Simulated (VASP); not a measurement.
Calculation: PBE GGA, VASP's PBE PAW potentials (set 64) (plane waves; VASP 6.6.1).

Input for VASP

**INCAR**
```
ALGO = Normal
EDIFF = 1E-6
ENCUT = 550
GGA = PE
ISIF = 2
ISMEAR = 1
LASPH = .TRUE.
LCHARG = .FALSE.
LMAXMIX = 6
LREAL = .FALSE.
LWAVE = .FALSE.
NELM = 100
PREC = Accurate
SIGMA = 0.1
SYSTEM = HfB2
```

**POSCAR**
```
HfB2
1
    1.6014000000    -2.7737060000     0.0000000000
    1.6014000000     2.7737060000     0.0000000000
    0.0000000000     0.0000000000     3.5496000000
Hf B
1 2
Direct
  0.0000000000   0.0000000000   0.0000000000
  0.3333330000   0.6666670000   0.5000000000
  0.6666670000   0.3333330000   0.5000000000
```

File KPOINTS:
```
kpoints
0
gamma
 10 10 8
0 0 0
```

POTCAR, in this order: Hf_pv B (PBE.64 set). Program: vasp_std.

Output

### OUTCAR
```
 ion  position               nearest neighbor table
   1  0.000  0.000  0.000-   2 2.56   3 2.56   2 2.56   3 2.56   3 2.56   3 2.56   2 2.56   2 2.56
                             3 2.56   3 2.56   2 2.56   2 2.56
   2  0.333  0.667  0.500-   3 1.85   3 1.85   3 1.85   1 2.56   1 2.56   1 2.56   1 2.56   1 2.56
                             1 2.56
   3  0.667  0.333  0.500-   2 1.85   2 1.85   2 1.85   1 2.56   1 2.56   1 2.56   1 2.56   1 2.56
                             1 2.56
  LATTYP: Found a hexagonal cell.
 ALAT       =     3.2027998586
 C/A-ratio  =     1.1082803037
 Subroutine PRICEL returns:
 Original cell was already a primitive cell.
 Subroutine GETGRP returns: Found 24 space group operations
The static configuration has the point symmetry D_6h.
The dynamic configuration has the point symmetry D_6h.
 Subroutine INISYM returns: Found 24 space group operations
 Subroutine IBZKPT returns following result:
 Found     70 irreducible k-points:

 Following reciprocal coordinates:
            Coordinates               Weight
  0.000000  0.000000  0.000000      1.000000
  0.100000  0.000000  0.000000      6.000000
  0.200000  0.000000  0.000000      6.000000
  0.300000  0.000000  0.000000      6.000000
...
```

### OSZICAR
```
       N       E                     dE             d eps       ncg     rms          rms(c)
DAV:   1     0.273879583496E+02    0.27388E+02   -0.85622E+03  1680   0.131E+03
DAV:   2    -0.268050280197E+02   -0.54193E+02   -0.50704E+02  2100   0.238E+02
DAV:   3    -0.286185184024E+02   -0.18135E+01   -0.17790E+01  2232   0.328E+01
DAV:   4    -0.286342329318E+02   -0.15715E-01   -0.15697E-01  2020   0.330E+00
DAV:   5    -0.286344290645E+02   -0.19613E-03   -0.19607E-03  2232   0.291E-01    0.476E+01
DAV:   6    -0.264283414933E+02    0.22061E+01   -0.53260E+00  2032   0.146E+01    0.353E+01
DAV:   7    -0.263831201741E+02    0.45221E-01   -0.14865E+00  2116   0.820E+00    0.118E+01
DAV:   8    -0.263331802021E+02    0.49940E-01   -0.37445E-01  1992   0.419E+00    0.154E+00
DAV:   9    -0.263294155790E+02    0.37646E-02   -0.27706E-02  2012   0.125E+00    0.235E-01
DAV:  10    -0.263293727489E+02    0.42830E-04   -0.76200E-04  2020   0.240E-01    0.317E-01
DAV:  11    -0.263293762559E+02   -0.35069E-05   -0.95394E-05  2052   0.780E-02    0.163E-01
DAV:  12    -0.263293721102E+02    0.41457E-05   -0.11488E-05  2068   0.287E-02    0.233E-02
DAV:  13    -0.263293722888E+02   -0.17860E-06   -0.41839E-07  1220   0.658E-03
   1 F= -.26329372E+02 E0= -.26329191E+02  d E =-.543004E-03
```

File OUTCAR:
```
------------------------ aborting loop because EDIFF is reached ----------------------------------------
  FORCE on cell =-STRESS in cart. coord.  units (eV):
  Direction    XX          YY          ZZ          XY          YZ          ZX
  --------------------------------------------------------------------------------------
  Total       -2.6468354     -2.6468351     -2.1692040      0.0000000     -0.0000000      0.0000000
  in kB     -134.4831435   -134.4831277   -110.2151563      0.0000000     -0.0000000      0.0000000
  external PRESSURE =    -126.3938092 kB  Pullay stress =       0.0000000 kB
  volume of cell :       31.53
      direct lattice vectors                 reciprocal lattice vectors
     1.601400000 -2.773706000  0.000000000     0.312226802 -0.180264239  0.000000000
     1.601400000  2.773706000  0.000000000     0.312226802  0.180264239  0.000000000
     0.000000000  0.000000000  3.549600000     0.000000000  0.000000000  0.281721884
 POSITION                                       TOTAL-FORCE (eV/Angst)
 -----------------------------------------------------------------------------------
      0.00000      0.00000      0.00000         0.000000     -0.000000     -0.000000
      1.60140      0.92457      1.77480         0.000000     -0.000000      0.000000
      1.60140     -0.92457      1.77480        -0.000000      0.000000     -0.000000
 -----------------------------------------------------------------------------------
    total drift:                                0.000000     -0.000000      0.000000
  FREE ENERGIE OF THE ION-ELECTRON SYSTEM (eV)
  ---------------------------------------------------
  free  energy   TOTEN  =       -26.3293722888 eV

  energy  without entropy=      -26.3288292853  energy(sigma->0) =      -26.32919129
```
(Selected blocks of OUTCAR.)

### OUTCAR
```
 val. band max:        7.0511816074   @ k =   0.2000   0.2000   0.1250

 cond. band min:       7.3360740940   @ k =   0.0000   0.0000   0.2500


 Fermi energy:         7.0803207461

 k-point     1 :       0.0000    0.0000    0.0000
  band No.  band energies     occupation
      1     -23.6172      2.00000
      2     -23.1970      2.00000
      3     -23.1970      2.00000
      4      -6.2004      2.00000
      5       4.3470      2.00000
      6       4.4199      2.00000
      7       4.4320      2.00000
      8       4.4321      2.00000
      9      10.9404      0.00000
     10      10.9404      0.00000
     11      11.5514      0.00000
     12      11.5527      0.00000

 k-point     2 :       0.1000    0.0000    0.0000
  band No.  band energies     occupation
      1     -23.6073      2.00000
      2     -23.2589      2.00000
      3     -23.2109      2.00000
      4      -5.9978      2.00000
      5       3.8348      2.00000
      6       4.2649      2.00000
      7       4.4081      2.00000
      8       4.5485      2.00000
      9      10.2926      0.00000
     10      10.8056      0.00000
     11      10.8468      0.00000
     12      11.1715      0.00000

 k-point     3 :       0.2000    0.0000    0.0000
  band No.  band energies     occupation
      1     -23.5813      2.00000
      2     -23.4174      2.00000
      3     -23.2471      2.00000
      4      -5.4161      2.00000
      5       2.5110      2.00000
      6       3.9208      2.00000
      7       4.3014      2.00000
      8       4.9617      2.00000
      9       9.2191      0.00000
     10      10.4788      0.00000
     11      10.6990      0.00000
     12      11.1301      0.00000

 k-point     4 :       0.3000    0.0000    0.0000
  band No.  band energies     occupation
      1     -23.6070      2.00000
      2     -23.5491      2.00000
      3     -23.2914      2.00000
      4      -4.5193      2.00000
      5       0.9848      2.00000
      6       3.5834      2.00000
...
```

Unless said otherwise, spin-orbit coupling is left out, though it shifts the bands of the heavy elements here.

The compound is HfB2 in the AlB2 type structure. It is a metal: the "val. band max" and "cond. band min" in the output are only the mesh levels on either side of the Fermi energy, not the edges of a gap. The cell was not relaxed at this level and is stretched, as the negative pressure shows. The run is one of a series of settings (ENCUT = 550 against the base run), some of them coarse on purpose.
